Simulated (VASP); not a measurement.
# CsEuCl3 (P1) in VASP: single point with PBE+U

Aim: the single point of CsEuCl3 with PBE+U.

Program: VASP 6.6.1. These are calculated values, not measurements. Logs are shortened: lines on timing, memory, paths and dates and some standing lists are left out, and cuts for length are marked.

## Step 1: The structure

The typed cell holds 5 atoms: a = 5.500 Å, b = 5.928 Å, c = 5.704 Å, α = 90.96°, β = 88.51°, γ = 87.52°.

The cell was built by a generator and needn't be a form met in nature.

## Step 2: Single point, PBE+U, collinear spin, twin_end start

INCAR reads:

```
PREC = Accurate
ENCUT = 520
EDIFF = 1E-7
ISMEAR = -1
SIGMA = 0.1
LREAL = F
LASPH = T
NELM = 150
ALGO = Fast
ISIF = 2
LWAVE = F
LCHARG = F
ISPIN = 2
MAGMOM = 0 7.51 -0.01 -0.01 -0.01
LORBIT = 11
LMAXMIX = 6
LDAU = T
LDAUTYPE = 2
LDAUL = -1 3 -1
LDAUU = 0 4.88 0
LDAUJ = 0 0 0
LDAUPRINT = 1
GGA = PE
NBANDS = 36
```

KPOINTS reads:

```
Automatic mesh
0
Gamma
  4 3 3
  0.5 0 0.5
```

POSCAR reads:

```
CsEuCl3
1.0
    5.4980440000      0.1239620000      0.0730560000
    0.1239620000      5.9263520000     -0.0492880000
    0.0734610000     -0.0495610000      5.7035430000
Cs Eu Cl
1 1 3
Direct
    0.0269920743      0.0674840040      0.9801197061
    0.5146137304      0.5317756759      0.4851685183
    0.5016709861      0.5270289845      0.9856701063
    0.0165334330      0.4648667488      0.4882648565
    0.5247397763      0.0196235869      0.4877548129
```

Potentials or basis: VASP PAW PBE potentials, release 64 (Cs_sv, Eu, Cl).

Run with:

```console
> cat potpaw_PBE.64/Cs_sv/POTCAR potpaw_PBE.64/Eu/POTCAR potpaw_PBE.64/Cl/POTCAR > POTCAR
> mpirun -np 1 vasp_std > vasp.out
```

OUTCAR:

```text
PREC = Accurate
   ENCUT = 520
   EDIFF = 1E-7
   ISMEAR = -1
   LREAL = F
   LASPH = T
   NELM = 150
   ISIF = 2
   ISPIN = 2
   LORBIT = 11
   GGA = PE

 ion  position               nearest neighbor table
   1  0.027  0.067  0.980-
   2  0.515  0.532  0.485-   4 2.77   4 2.78   3 2.85   3 2.85   5 2.89   5 3.03
   3  0.502  0.527  0.986-   2 2.85   2 2.85
   4  0.017  0.465  0.488-   2 2.77   2 2.78
   5  0.525  0.020  0.488-   2 2.89   2 3.03

  LATTYP: Found a triclinic cell.
 ALAT       =     5.7042313736
 B/A-ratio  =     1.3709815689
 C/A-ratio  =     1.7640027224
 COS(alpha) =     0.0039489643
 COS(beta)  =     0.5712254917
 COS(gamma) =     0.7111475587

  Lattice vectors:

 A1 = (  -0.0734610000,   0.0495610000,  -5.7035430000)
 A2 = (   5.4245830000,   0.1735230000,  -5.6304870000)
 A3 = (  -5.6954670000,  -6.0007530000,  -5.7273110000)

Analysis of symmetry for initial positions (statically):
=====================================================================
 Subroutine PRICEL returns:
 Original cell was already a primitive cell.

 Routine SETGRP: Setting up the symmetry group for a
 triclinic supercell.

 Subroutine GETGRP returns: Found  1 space group operations
 (whereof  1 operations were pure point group operations)
 out of a pool of  2 trial point group operations.

The static configuration has the point symmetry C_1 .

Analysis of symmetry for dynamics (positions and initial velocities):
=====================================================================
 Subroutine PRICEL returns:
 Original cell was already a primitive cell.

 Routine SETGRP: Setting up the symmetry group for a
 triclinic supercell.

 Subroutine GETGRP returns: Found  1 space group operations
 (whereof  1 operations were pure point group operations)
 out of a pool of  2 trial point group operations.

The dynamic configuration has the point symmetry C_1 .

Analysis of structural, dynamic, and magnetic symmetry:
=====================================================================
 Subroutine PRICEL returns:
 Original cell was already a primitive cell.

 Routine SETGRP: Setting up the symmetry group for a
 triclinic supercell.

 Subroutine GETGRP returns: Found  1 space group operations
 (whereof  1 operations were pure point group operations)
 out of a pool of  2 trial point group operations.

The overall configuration has the point symmetry C_1 .

 Subroutine INISYM returns: Found  1 space group operations
 (whereof  1 operations are pure point group operations),
 and found     1 'primitive' translations

[... 147 lines left out ...]
 -0.0000 -0.0000  0.0000  0.0002 -0.0000  0.9791  0.0000
 -0.0000  0.0000 -0.0000  0.0000 -0.0000  0.0000  0.9792

spin component  2

  0.0024  0.0000  0.0007 -0.0000 -0.0001 -0.0000  0.0001
  0.0000  0.0001  0.0000 -0.0000 -0.0000 -0.0000  0.0000
  0.0007  0.0000  0.0016 -0.0001  0.0000 -0.0000  0.0001
 -0.0000 -0.0000 -0.0001  0.0035  0.0001 -0.0002 -0.0001
 -0.0001 -0.0000  0.0000  0.0001  0.0022 -0.0000 -0.0016
 -0.0000 -0.0000 -0.0000 -0.0002 -0.0000  0.0008  0.0001
  0.0001  0.0000  0.0001 -0.0001 -0.0016  0.0001  0.0026

 occupancies and eigenvectors

  o =  0.0001  v =  0.0000  0.0000  0.0000  0.0000  0.0000  0.0000  0.0000  0.0096 -0.9999  0.0020 -0.0092 -0.0037 -0.0028 -0.0022      0.0000  0.0000  0.0000  0.0000  0.0000  0.0000  0.0000  0.0000  0.0000  0.0000  0.0000  0.0000  0.0000  0.0000
  o =  0.0008  v =  0.0000  0.0000  0.0000  0.0000  0.0000  0.0000  0.0000 -0.0312  0.0020  0.1136  0.0517 -0.6617  0.4507 -0.5852      0.0000  0.0000  0.0000  0.0000  0.0000  0.0000  0.0000  0.0000  0.0000  0.0000  0.0000  0.0000  0.0000  0.0000
  o =  0.0008  v =  0.0000  0.0000  0.0000  0.0000  0.0000  0.0000  0.0000 -0.0526  0.0046  0.0883 -0.0621 -0.3459 -0.8880 -0.2783      0.0000  0.0000  0.0000  0.0000  0.0000  0.0000  0.0000  0.0000  0.0000  0.0000  0.0000  0.0000  0.0000  0.0000
  o =  0.0012  v =  0.0000  0.0000  0.0000  0.0000  0.0000  0.0000  0.0000  0.4991  0.0040 -0.8523 -0.0210 -0.0968 -0.0392 -0.1147      0.0000  0.0000  0.0000  0.0000  0.0000  0.0000  0.0000  0.0000  0.0000  0.0000  0.0000  0.0000  0.0000  0.0000
  o =  0.0028  v =  0.0000  0.0000  0.0000  0.0000  0.0000  0.0000  0.0000  0.8573  0.0088  0.5005  0.0321  0.0933 -0.0189 -0.0658      0.0000  0.0000  0.0000  0.0000  0.0000  0.0000  0.0000  0.0000  0.0000  0.0000  0.0000  0.0000  0.0000  0.0000
  o =  0.0035  v =  0.0000  0.0000  0.0000  0.0000  0.0000  0.0000  0.0000 -0.0043  0.0086  0.0262 -0.9740  0.1285  0.0739 -0.1690      0.0000  0.0000  0.0000  0.0000  0.0000  0.0000  0.0000  0.0000  0.0000  0.0000  0.0000  0.0000  0.0000  0.0000
  o =  0.0040  v =  0.0000  0.0000  0.0000  0.0000  0.0000  0.0000  0.0000 -0.1095 -0.0037 -0.0420  0.2080  0.6387 -0.0320 -0.7308      0.0000  0.0000  0.0000  0.0000  0.0000  0.0000  0.0000  0.0000  0.0000  0.0000  0.0000  0.0000  0.0000  0.0000
  o =  0.9784  v =  0.0425 -0.9903  0.0301 -0.1073 -0.0446  0.0056  0.0560  0.0000  0.0000  0.0000  0.0000  0.0000  0.0000  0.0000      0.0000  0.0000  0.0000  0.0000  0.0000  0.0000  0.0000  0.0000  0.0000  0.0000  0.0000  0.0000  0.0000  0.0000
  o =  0.9789  v = -0.6199  0.0024  0.5958  0.0773 -0.4760 -0.1668 -0.0217  0.0000  0.0000  0.0000  0.0000  0.0000  0.0000  0.0000      0.0000  0.0000  0.0000  0.0000  0.0000  0.0000  0.0000  0.0000  0.0000  0.0000  0.0000  0.0000  0.0000  0.0000
  o =  0.9790  v =  0.1119 -0.0386 -0.1097  0.3406  0.0883 -0.9160  0.1051  0.0000  0.0000  0.0000  0.0000  0.0000  0.0000  0.0000      0.0000  0.0000  0.0000  0.0000  0.0000  0.0000  0.0000  0.0000  0.0000  0.0000  0.0000  0.0000  0.0000  0.0000
  o =  0.9791  v = -0.3303 -0.0163  0.3387 -0.0747  0.8266  0.0055  0.2951  0.0000  0.0000  0.0000  0.0000  0.0000  0.0000  0.0000      0.0000  0.0000  0.0000  0.0000  0.0000  0.0000  0.0000  0.0000  0.0000  0.0000  0.0000  0.0000  0.0000  0.0000
  o =  0.9792  v =  0.0818  0.0748 -0.0749 -0.0652 -0.2792  0.0732  0.9458  0.0000  0.0000  0.0000  0.0000  0.0000  0.0000  0.0000      0.0000  0.0000  0.0000  0.0000  0.0000  0.0000  0.0000  0.0000  0.0000  0.0000  0.0000  0.0000  0.0000  0.0000
  o =  0.9795  v = -0.0922  0.0887 -0.1161 -0.9165 -0.0473 -0.3530 -0.0580  0.0000  0.0000  0.0000  0.0000  0.0000  0.0000  0.0000      0.0000  0.0000  0.0000  0.0000  0.0000  0.0000  0.0000  0.0000  0.0000  0.0000  0.0000  0.0000  0.0000  0.0000
  o =  0.9797  v =  0.6907  0.0645  0.7059 -0.1295 -0.0167 -0.0548 -0.0185  0.0000  0.0000  0.0000  0.0000  0.0000  0.0000  0.0000      0.0000  0.0000  0.0000  0.0000  0.0000  0.0000  0.0000  0.0000  0.0000  0.0000  0.0000  0.0000  0.0000  0.0000

 number of electron      47.0000001 magnetization       6.9999989

 Free energy of the ion-electron system (eV)
  ---------------------------------------------------
  ext. energy  EPLUGINS =         0.00000000
  ---------------------------------------------------
  free energy    TOTEN  =       -28.49002137 eV

  energy without entropy =      -28.49001785  energy(sigma->0) =      -28.49001961

 E-fermi :   2.7459     XC(G=0):  -7.5611

 val. band max:        1.2978357940   @ k =   0.1250  -0.0000   0.1667
 cond. band min:       3.9259197388   @ k =   0.1250  -0.0000   0.1667
 fundamental gap:      2.6280839449
 Fermi energy:         2.7459308215

 spin component 1

 k-point     1 :       0.1250   -0.0000    0.1667
  band No.  band energies     occupation
      1     -38.4438      1.00000
      2     -20.6487      1.00000
      3     -17.5322      1.00000
      4     -17.5060      1.00000
      5     -17.4569      1.00000
      6     -13.9519      1.00000
[... 673 lines left out ...]
     34       6.5513      0.00000
     35       7.0845      0.00000
 Fermi energy:         2.7459308215

 spin component 2

 k-point     1 :       0.1250   -0.0000    0.1667
  band No.  band energies     occupation
      1     -35.2951      1.00000
      2     -20.6483      1.00000
      3     -15.3979      1.00000
      4     -15.3658      1.00000
      5     -15.2281      1.00000
      6     -13.8679      1.00000
[... 673 lines left out ...]
     34       9.7061      0.00000
     35      10.2130      0.00000
 [bands above 35 left out]

------------------------ aborting loop because EDIFF is reached ----------------------------------------

  FORCE on cell =-STRESS in cart. coord.  units (eV):
  Direction    XX          YY          ZZ          XY          YZ          ZX
  --------------------------------------------------------------------------------------
  -------------------------------------------------------------------------------------
  Total        1.5529484     -1.1132561      0.0730265     -0.2439212      0.1273041     -0.1766818
  in kB       13.3979998     -9.6045720      0.6300335     -2.1044201      1.0983107     -1.5243153
  external PRESSURE =       1.4744871 kB  Pullay stress =       0.0000000 kB

 VOLUME and BASIS-vectors are now :
 -----------------------------------------------------------------------------
  energy-cutoff  :      520.00
  volume of cell :      185.71
      direct lattice vectors                 reciprocal lattice vectors
     5.498044000  0.123962000  0.073056000     0.182000735 -0.003826697 -0.002377401
     0.123962000  5.926352000 -0.049288000    -0.003826697  0.168830522  0.001516342
     0.073461000 -0.049561000  5.703543000    -0.002364295  0.001507989  0.175373171

 POSITION                                       TOTAL-FORCE (eV/Angst)
 -----------------------------------------------------------------------------------
      0.22877      0.35470      5.58880         0.003298     -0.003844     -0.001377
      2.93093      3.19124      2.77856        -0.005307     -0.000842      0.001258
      2.89595      3.13670      5.63249         0.001931     -0.002473      0.002258
      0.18440      2.73281      2.76314        -0.004498     -0.006405      0.000062
      2.92331      0.15717      2.81930         0.004577      0.013564     -0.002201
 -----------------------------------------------------------------------------------
    total drift:                                0.001252      0.000005      0.000645

  FREE ENERGIE OF THE ION-ELECTRON SYSTEM (eV)
  ---------------------------------------------------
  free  energy   TOTEN  =       -28.4900213743 eV

  energy  without entropy=      -28.4900178547  energy(sigma->0) =      -28.49001961

 total charge

# of ion       s       p       d       f       tot
--------------------------------------------------
    1        1.830   4.712   0.013   0.000   6.555
    2        2.024   5.794   0.209   6.859  14.886
    3        1.591   3.567   0.000   0.000   5.157
    4        1.592   3.581   0.000   0.000   5.172
    5        1.590   3.555   0.000   0.000   5.144
--------------------------------------------------
tot          8.626  21.209   0.222   6.859  36.915

 magnetization (x)

# of ion       s       p       d       f       tot
--------------------------------------------------
    1        0.000   0.000   0.000   0.000   0.000
    2       -0.017  -0.121   0.030   6.834   6.726
    3       -0.001  -0.015   0.000   0.000  -0.016
    4       -0.002  -0.016   0.000   0.000  -0.018
    5       -0.001  -0.013   0.000   0.000  -0.014
--------------------------------------------------
tot         -0.020  -0.164   0.030   6.834   6.679
```

Wall time 8.9 min (1 thread of AMD EPYC 9R45 (Zen 5), shared host); peak memory 0.46 GiB.

Results:

```yaml
Free_energy: -28.4900 eV
Pressure: 0.1 GPa
Largest_force: 0.014 eV/Å
Band_gap_on_the_k_mesh: 2.63 eV, direct
Net_moment: 7.00 μB per cell
Site_moments: Cs +0.00; Eu +6.73; Cl -0.02, -0.01 μB
Valence_electrons_inside_the_program's_atomic_spheres: Cs 6.55; Eu 14.89; Cl 5.16, 5.17, 5.14
```

Forces in eV/Å, atoms in the order of the input:
```
Cs   0.003 -0.004 -0.001
Eu  -0.005 -0.001  0.001
Cl   0.002 -0.002  0.002
Cl  -0.004 -0.006  0.000
Cl   0.005  0.014 -0.002
```

Levels at points of the mesh, in eV from the valence-band top:
Spin up:
```csv
k point,band 23,band 24,band 25,band 26,band 27,band 28,band 29,band 30,band 31,band 32
"(0.12, 0.00, 0.17)",-0.12,-0.11,-0.06,-0.04,0.00,2.63,2.98,3.16,3.26,3.97
```
Spin down:
```csv
k point,band 18,band 19,band 20,band 21,band 22,band 23
"(0.12, 0.00, 0.17)",-3.04,-2.97,-2.90,2.71,3.43,3.63
```

Eigenvalues of the final occupation matrices:
| site | spin | trace | eigenvalues |
| --- | --- | --- | --- |
| site 2 f | 1 | 6.85 | 0.98 0.98 0.98 0.98 0.98 0.98 0.98 |
| site 2 f | 2 | 0.01 | 0.00 0.00 0.00 0.00 0.00 0.00 0.00 |

Caveat: spin-orbit coupling is left out, which moves the levels of the heavy elements; a cell with one magnetic atom can't hold antiferromagnetic order, which such compounds often take. The state reached can hang on the start; a lower one may exist.
